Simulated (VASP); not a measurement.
Input of a VASP 6.6.1 run:

The input INCAR:

```
SYSTEM = SrGaSiH
ALGO = Fast
EDIFF = 1E-6
ENCUT = 520
GGA = PE
ISIF = 2
ISMEAR = 1
LASPH = .TRUE.
LCHARG = .TRUE.
LELF = .TRUE.
LREAL = .FALSE.
LVHAR = .TRUE.
LWAVE = .FALSE.
NBANDS = 54
NELM = 100
PREC = Accurate
SIGMA = 0.15
```

File KPOINTS:

```
k-points
0
G
  4 4 1
  0 0 0
```

Contents of POSCAR:

```
SrGaSiH
1.0
   -4.0398250000      0.0000000000      0.0000000000
   -2.1497700000      3.7412660000      0.0000000000
    0.0000000000      0.0000000000    -22.3638230000
Sr Ga H Si
3 3 3 3
Direct
    0.0429276561      0.9220948203      0.8313569643
    0.0602713805      0.7976644804      0.6146530493
    0.9803343900      0.7428937157      0.3935326263
    0.3704051295      0.2531824789      0.9374373514
    0.2496804930      0.2117168360      0.7181451043
    0.3221388826      0.1135062302      0.4995809974
    0.1909139629      0.3224563557      0.8499822682
    0.3851313271      0.2417355515      0.6127658048
    0.3837450854      0.0459649220      0.4187681596
    0.6451771270      0.6225090651      0.9508425281
    0.6775590681      0.6178451358      0.7327332630
    0.7080814201      0.4683272988      0.5110220198
```

Potentials or basis: VASP PAW PBE potentials, release 64 (Sr_sv, Ga_d, H, Si).

Run with:

```console
$ cat potpaw_PBE.64/Sr_sv/POTCAR potpaw_PBE.64/Ga_d/POTCAR potpaw_PBE.64/H/POTCAR potpaw_PBE.64/Si/POTCAR > POTCAR
$ mpirun -np 1 vasp_std > vasp.out
```

(1) Estimate the band gap on the k mesh.

(2) What does it give for the largest force?

Answers

(1) none (metal or under the smearing width).

(2) 3.546 eV/Å.

Caveat: the k mesh is coarse (spacing up to 0.45 Å⁻¹), so the values aren't converged.

Run time: the PBE single point behind this (12 atoms in its input) took 11 min of wall time on one MPI rank of Intel Xeon 6975P-C (Granite Rapids). The host was shared, so the time is rough.
